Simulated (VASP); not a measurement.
Crystal: TaPbO4.

```
Ta Pb O
1.0
     3.46500   -3.46500    0.00000
     3.46500    3.46500    0.00000
     0.00000    0.00000    3.25000
Ta Pb O
1 1 4
Cartesian
  0.0000 0.0000 0.0000
  3.4650 0.0000 1.6250
  4.9203 0.0000 0.0000
  2.0097 0.0000 0.0000
  3.4650 -2.1483 1.6250
  3.4650 2.1483 1.6250
```

The cell was built by a generator and needn't be a form met in nature.

| Property | Result |
| --- | --- |
| Program | VASP 6.6.1 |
| Task | relaxation of cell and atoms |
| Functional | PBE |
| Potentials or basis | VASP PAW PBE potentials, release 64 (Ta_pv, Pb_d, O) |
| Cutoff | 520 eV |
| k mesh | 3 × 3 × 4 |
| Occupations | gaussian, width 0.15 eV |
| Spin | no spin polarisation |

At the start: pressure 8.7 GPa; volume 13.01 Å³/atom.

Question: Where does the relaxation end?

Answer: Over 12 steps the energy falls by 140.1 meV/atom and the volume is 14.42 Å³/atom (+10.9 %); space group Cmmm (No. 65, to 0.05 Å).

Step by step:
```csv
step,energy change (eV),largest force (eV/Å),pressure (GPa),volume (Å³)
1,0.0000,2.2601,8.69,78.04
2,-0.7197,0.7087,-1.47,86.24
3,-0.7197,0.7428,-1.29,86.05
4,-0.8118,0.7127,1.28,86.13
5,-0.8246,0.2932,0.44,86.12
6,-0.8395,0.1153,-0.10,86.59
7,-0.8400,0.1084,-0.36,86.70
8,-0.8400,0.1301,-0.36,86.69
9,-0.8398,0.1338,-0.25,86.64
10,-0.8400,0.1148,-0.34,86.67
11,-0.8399,0.0688,0.68,86.33
12,-0.8405,0.0482,0.18,86.51
```

Final structure:
```yaml
crystal:
  lattice:
    - [3.61119, -3.70785, 0.00000]
    - [3.61119, 3.70785, 0.00000]
    - [0.00000, 0.00000, 3.23040]
  atoms:
    - { symbol: Ta, position: [0.00000, 0.00000, 0.00000] }
    - { symbol: Pb, position: [0.50000, 0.50000, 0.50000] }
    - { symbol: O, position: [0.72714, 0.72714, 0.00000] }
    - { symbol: O, position: [0.27286, 0.27286, 0.00000] }
    - { symbol: O, position: [0.82975, 0.17025, 0.50000] }
    - { symbol: O, position: [0.17025, 0.82975, 0.50000] }
```

Caveat: the k mesh is coarse (spacing up to 0.48 Å⁻¹), so the values aren't converged; an odd number of electrons without spin polarisation forces a metal; a magnetic or distorted state may lie lower.

Cost: the PBE cell relaxation behind this (6 atoms in its input) took 31 s (wall time) on 2 MPI ranks of AMD EPYC 9R45 (Zen 5). The command was `mpirun -np 2 vasp_std > vasp.out`. The host was shared, so the time is rough.
